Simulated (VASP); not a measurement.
# Ca2ScP2 (P-3m1) in VASP: notebook

Runs on Ca2ScP2. Level: PBE. Tasks: single point, relaxation of cell and atoms.

Everything below comes from runs of VASP 6.6.1. Logs are shortened: lines on timing, memory, paths and dates and some standing lists are left out, and cuts for length are marked.

## (1) The cell of the first run

The structure is trigonal, space group P-3m1 (No. 164). Conventional cell: a = 4.001 Å, b = 4.001 Å, c = 9.803 Å, α = 90.00°, β = 90.00°, γ = 120.00°. Sc (site symmetry -3m) has 6 P at 2.73 Å within 3.6 Å. Within 3.6 Å of Ca (site symmetry 3m) lie 3 P at 2.77 Å. Within 3.8 Å of P (site symmetry 3m) lie 3 Sc at 2.73 Å and 3 Ca at 2.77 Å and 3 P at 3.72 Å.

## (2) Single point, PBE

Input file INCAR:

```
SYSTEM = Ca2ScP2
PREC = Accurate ; ENCUT = 520
EDIFF = 1E-6 ; ISMEAR = -1
SIGMA = 0.05 ; LREAL = .FALSE.
LASPH = .TRUE. ; NELM = 100
ALGO = Normal ; ISIF = 2
LWAVE = .FALSE. ; LCHARG = .FALSE.
GGA = PE ; NBANDS = 28
```

Input file KPOINTS:

```
regular mesh
0
G
  7 7 4
  0 0 0
```

Input file POSCAR:

```
Ca2ScP2
1.0
    4.0014195525      0.0000000000      0.0000000000
   -2.0007097763      3.4653309837      0.0000000000
    0.0000000000      0.0000000000      9.8027732507
Sc Ca P
1 2 2
Direct
    0.0000000000      0.0000000000      0.0000000000
    0.3333333333      0.6666666667      0.3043883562
    0.6666666667      0.3333333333      0.6956116438
    0.3333333333      0.6666666667      0.8512120029
    0.6666666667      0.3333333333      0.1487879971
```

Potentials or basis: VASP PAW PBE potentials, release 64 (Sc_sv, Ca_sv, P).

Command:

```sh
cat potpaw_PBE.64/Sc_sv/POTCAR potpaw_PBE.64/Ca_sv/POTCAR potpaw_PBE.64/P/POTCAR > POTCAR
mpirun -np 1 vasp_std > vasp.out
```

OUTCAR:

```text
SYSTEM = Ca2ScP2
   PREC = Accurate
   ENCUT = 520
   EDIFF = 1E-6
   ISMEAR = -1
   LREAL = .FALSE.
   LASPH = .TRUE.
   NELM = 100
   ISIF = 2
   GGA = PE

 ion  position               nearest neighbor table
   1  0.000  0.000  0.000-   4 2.73   5 2.73   5 2.73   4 2.73   5 2.73   4 2.73
   2  0.333  0.667  0.304-   5 2.77   5 2.77   5 2.77
   3  0.667  0.333  0.696-   4 2.77   4 2.77   4 2.77
   4  0.333  0.667  0.851-   1 2.73   1 2.73   1 2.73   3 2.77   3 2.77   3 2.77
   5  0.667  0.333  0.149-   1 2.73   1 2.73   1 2.73   2 2.77   2 2.77   2 2.77

  LATTYP: Found a hexagonal cell.
 ALAT       =     4.0014195525
 C/A-ratio  =     2.4498238993

  Lattice vectors:

 A1 = (   4.0014195525,   0.0000000000,   0.0000000000)
 A2 = (  -2.0007097763,   3.4653309837,   0.0000000000)
 A3 = (   0.0000000000,   0.0000000000,   9.8027732507)

Analysis of symmetry for initial positions (statically):
=====================================================================
 Subroutine PRICEL returns:
 Original cell was already a primitive cell.

 Routine SETGRP: Setting up the symmetry group for a
 hexagonal supercell.

 Subroutine GETGRP returns: Found 12 space group operations
 (whereof 12 operations were pure point group operations)
 out of a pool of 24 trial point group operations.

The static configuration has the point symmetry D_3d.

Analysis of symmetry for dynamics (positions and initial velocities):
=====================================================================
 Subroutine PRICEL returns:
 Original cell was already a primitive cell.

 Routine SETGRP: Setting up the symmetry group for a
 hexagonal supercell.

 Subroutine GETGRP returns: Found 12 space group operations
 (whereof 12 operations were pure point group operations)
 out of a pool of 24 trial point group operations.

The dynamic configuration has the point symmetry D_3d.

 Subroutine INISYM returns: Found 12 space group operations
 (whereof 12 operations are pure point group operations),
 and found     1 'primitive' translations

----------------------------------------------------------------------------------------

                                     Primitive cell

  volume of cell :     135.9276

  direct lattice vectors                    reciprocal lattice vectors
     4.001419552  0.000000000  0.000000000     0.249911309  0.144286362  0.000000000
    -2.000709776  3.465330984  0.000000000     0.000000000  0.288572724  0.000000000
     0.000000000  0.000000000  9.802773251     0.000000000  0.000000000  0.102011948

  length of vectors
[... 92 lines left out ...]
   IBRION =     -1    ionic relax: 0-MD 1-quasi-New 2-CG
   NFREE  =      0    steps in history (QN), initial steepest desc. (CG)
   ISIF   =      2    stress and relaxation
   ISYM   =      2    0-nonsym 1-usesym 2-fastsym
   POTIM  = 0.5000    time-step for ionic-motion
   TEBEG  =    0.0;   TEEND  =   0.0 temperature during run
   PSTRESS=    0.0 pullay stress
   NELECT =      41.0000    total number of electrons
   NUPDOWN=      -1.0000    fix difference up-down
   EMIN   =  10.00;   EMAX   =-10.00  energy-range for DOS
   EFERMI =   0.00;   METHOD = LEGACY
   ISMEAR =    -1;   SIGMA  =   0.05  broadening in eV -4-tet -1-fermi 0-gaus
   EFERMI_NEDOS =   21; number of points for ismear=-14 and -15
   IALGO  =     38    algorithm
   IMIX   =      4    mixing-type and parameters
     AMIX     =   0.40;   BMIX     =  1.00
     AMIX_MAG =   1.60;   BMIX_MAG =  1.00
  volume/ion in A,a.u.               =      27.19       183.46
  Fermi-wavevector in a.u.,A,eV,Ry     =   1.097910  2.074750 16.400558  1.205407
  Thomas-Fermi vector in A             =   2.234279
   LORBIT       =      0    0 simple, 1 ext, 2 COOP (PROOUT), +10 PAW based schemes
   GGA     = PE    functional components
   LHFCALC =     F    Hartree Fock is set to
   AEXX    =    0.0000 exact exchange contribution
   IVDW    =     0    specifies the selected vdW correction
   LEPSILON=     F    determine dielectric tensor
   LRPA    =     F    only Hartree local field effects (RPA)
 non-spin polarized calculation
  energy-cutoff  :      520.00
  volume of cell :      135.93
 maximum number of plane-waves:      3715
 NGX is ok and might be reduce to    30
   NGX = 15   NGY = 15   NGZ = 37

 number of electron      41.0000001 magnetization

 Free energy of the ion-electron system (eV)
  ---------------------------------------------------
  ext. energy  EPLUGINS =         0.00000000
  ---------------------------------------------------
  free energy    TOTEN  =       -26.25975474 eV

  energy without entropy =      -26.24030059  energy(sigma->0) =      -26.25002767

 E-fermi :   3.2364     XC(G=0):  -8.7553

 val. band max:        3.2309321880   @ k =  -0.1429   0.4286   0.2500
 cond. band min:       3.2880147827   @ k =   0.4286   0.0000   0.5000
 fundamental gap:      0.0570825947
 Fermi energy:         3.2364051619

 k-point     1 :       0.0000    0.0000    0.0000
  band No.  band energies     occupation
      1     -46.2182      2.00000
      2     -37.6140      2.00000
      3     -37.6130      2.00000
      4     -24.8391      2.00000
      5     -24.8081      2.00000
      6     -24.8081      2.00000
[... 733 lines left out ...]
     27       6.2808      0.00000
     28       6.4929      0.00000

 [... further k-points ...]

------------------------ aborting loop because EDIFF is reached ----------------------------------------

  FORCE on cell =-STRESS in cart. coord.  units (eV):
  Direction    XX          YY          ZZ          XY          YZ          ZX
  --------------------------------------------------------------------------------------
  -------------------------------------------------------------------------------------
  Total        0.0942685      0.0942685      0.0778137     -0.0000000      0.0000000     -0.0000000
  in kB        1.1111421      1.1111421      0.9171896     -0.0000000      0.0000000     -0.0000000
  external PRESSURE =       1.0464912 kB  Pullay stress =       0.0000000 kB

 VOLUME and BASIS-vectors are now :
 -----------------------------------------------------------------------------
  energy-cutoff  :      520.00
  volume of cell :      135.93
      direct lattice vectors                 reciprocal lattice vectors
     4.001419552  0.000000000  0.000000000     0.249911309  0.144286362  0.000000000
    -2.000709776  3.465330984  0.000000000     0.000000000  0.288572724  0.000000000
     0.000000000  0.000000000  9.802773251     0.000000000  0.000000000  0.102011948

 POSITION                                       TOTAL-FORCE (eV/Angst)
 -----------------------------------------------------------------------------------
      0.00000      0.00000      0.00000        -0.000000      0.000000     -0.000000
     -0.00000      2.31022      2.98385        -0.000000      0.000000      0.023352
      2.00071      1.15511      6.81892         0.000000     -0.000000     -0.023352
     -0.00000      2.31022      8.34424        -0.000000      0.000000      0.008187
      2.00071      1.15511      1.45853         0.000000     -0.000000     -0.008187
 -----------------------------------------------------------------------------------
    total drift:                                0.000000     -0.000000      0.000000

  FREE ENERGIE OF THE ION-ELECTRON SYSTEM (eV)
  ---------------------------------------------------
  free  energy   TOTEN  =       -26.2597547444 eV

  energy  without entropy=      -26.2403005915  energy(sigma->0) =      -26.25002767
```

Wall time 69 s (1 thread of AMD EPYC 9R45 (Zen 5), shared host); peak memory 0.28 GiB.

What came out:

```yaml
Free_energy: -26.2598 eV
Pressure: 0.1 GPa
Largest_force: 0.023 eV/Å
Band_gap_on_the_k_mesh: zero (an odd number of electrons rules out a gap without spin polarisation)
```

Forces in eV/Å, atoms in the order of the input:
```
Sc   0.000  0.000  0.000
Ca   0.000  0.000  0.023
Ca   0.000  0.000 -0.023
P    0.000  0.000  0.008
P    0.000  0.000 -0.008
```

Levels at points of the mesh, in eV from the Fermi level:
```
           k point  band 18  band 19  band 20  band 21  band 22  band 23  band 24  band 25
(0.00, 0.00, 0.00)    -1.43    -1.08    -0.23    -0.23     1.56     1.56     1.93     2.61
(0.00, 0.00, 0.50)    -1.58    -0.21    -0.21     0.16     1.57     1.58     1.58     2.54
```

## (3) Relaxation of cell and atoms, PBE

This run uses another cell than the first one, of 26.37 Å³/atom.

Input file INCAR:

```
SYSTEM = Ca2ScP2
ALGO = Normal
EDIFF = 1E-6
EDIFFG = -0.015
ENCUT = 600
GGA = PE
IBRION = 2
ISIF = 3
ISMEAR = -1
LASPH = .TRUE.
LCHARG = .FALSE.
LREAL = .FALSE.
LWAVE = .FALSE.
NELM = 100
NSW = 90
PREC = Accurate
SIGMA = 0.05
```

Input file KPOINTS:

```
k-points
0
G
  7 7 4
  0 0 0
```

Input file POSCAR:

```
Ca2ScP2
1.0
    4.5600000000      0.0000000000      0.0000000000
   -2.2800000000      3.9490758410      0.0000000000
    0.0000000000      0.0000000000      7.3230000000
Sc Ca P
1 2 2
Direct
    0.0000000000      0.0000000000      0.0000000000
    0.3333333330      0.6666666670      0.3678000000
    0.6666666670      0.3333333330      0.6322000000
    0.3333333330      0.6666666670      0.7674000000
    0.6666666670      0.3333333330      0.2326000000
```

Potentials or basis: VASP PAW PBE potentials, release 64 (Sc_sv, Ca_sv, P).

Command:

```sh
cat potpaw_PBE.64/Sc_sv/POTCAR potpaw_PBE.64/Ca_sv/POTCAR potpaw_PBE.64/P/POTCAR > POTCAR
mpirun -np 1 vasp_std > vasp.out
```

It took 33 min on 1 thread of AMD EPYC 9R45 (Zen 5), shared host; peak memory 0.33 GiB.

Results (log left out):

```yaml
Free_energy: -26.2543 eV
Relaxed_volume: 27.20 Å³/atom
Relaxed_cell: a = 4.005 Å, b = 4.005 Å, c = 9.789 Å, α = 90.00°, β = 90.00°, γ = 120.00°
Space_group_after_relaxing_to_0.1_Å: P-3m1 (No. 164)
Energy_gained_by_relaxing: 229.9 meV/atom
Ionic_steps: 54
Pressure_after_relaxing: 0.0 GPa
Band_gap_on_the_k_mesh: zero (an odd number of electrons rules out a gap without spin polarisation)
```

Forces in eV/Å, atoms in the order of the input:
```
Sc   0.000  0.000  0.000
Ca   0.000  0.000 -0.003
Ca   0.000  0.000  0.003
P    0.000  0.000 -0.002
P    0.000  0.000  0.002
```

Step by step:
```
step  energy change (eV)  largest force (eV/Å)  pressure (GPa)  volume (Å³)
   1              0.0000                0.9791           -4.17       131.87
   3             -0.3702                1.2875            2.12       115.28
   5             -0.6490                0.1035            1.55       114.76
   7             -0.6631                0.0162           -0.02       117.62
   9             -0.6673                0.0850            0.00       118.06
  11             -0.6689                0.0806           -0.05       118.22
  13             -0.6697                0.1950           -0.39       119.04
  15             -0.6730                0.0669           -0.05       118.32
  17             -0.6738                0.0509            0.14       118.13
  19             -0.6777                0.0742            0.24       118.98
  21             -0.7700                0.4832            1.59       121.74
  23             -0.0370                0.7821            7.29       123.29
  25             -1.0188                0.2040            4.05       124.17
  27             -1.0189                0.2037            4.03       124.20
  29             -1.0193                0.2023            4.00       124.31
  31             -1.0197                0.1972            3.98       124.48
  33             -1.0220                0.1928            3.92       124.56
  35             -1.0313                0.1710            3.72       124.90
  37             -1.0634                0.1146            2.93       126.28
  39             -1.1214                0.2271            0.13       131.86
  41             -1.1226                0.2348            0.01       132.16
  43             -1.1309                0.1865            0.06       132.52
  45             -1.1368                0.0685            0.14       133.15
  47             -1.1446                0.0604           -0.23       135.07
  49             -1.1465                0.0564           -0.49       136.61
  51             -1.1495                0.0313            0.02       135.96
  53             -1.1495                0.0231            0.01       135.98
  54             -1.1496                0.0030           -0.01       136.01
```

Final structure:
```
Sc Ca P
1.0
     4.00531    0.00000    0.00000
    -2.00265    3.46870    0.00000
     0.00000    0.00000    9.78944
Sc Ca P
1 2 2
Direct
  0.00000 0.00000 0.00000
  0.33333 0.66667 0.30501
  0.66667 0.33333 0.69499
  0.33333 0.66667 0.85107
  0.66667 0.33333 0.14893
```

Levels at points of the mesh, in eV from the Fermi level:
| k point | band 17 | band 18 | band 19 | band 20 | band 21 | band 22 | band 23 | band 24 |
| --- | --- | --- | --- | --- | --- | --- | --- | --- |
| (0.00, 0.00, 0.00) | -1.57 | -1.42 | -1.08 | -0.22 | -0.22 | 1.57 | 1.57 | 1.93 |
| (0.00, 0.00, 0.50) | -1.58 | -1.58 | -0.20 | -0.20 | 0.18 | 1.57 | 1.58 | 1.58 |

Caveat: a cell axis changed by over 15 % at a fixed basis, so the end point is rough.

The gap in the log of VASP goes by the Fermi energy; the results here count the filled bands.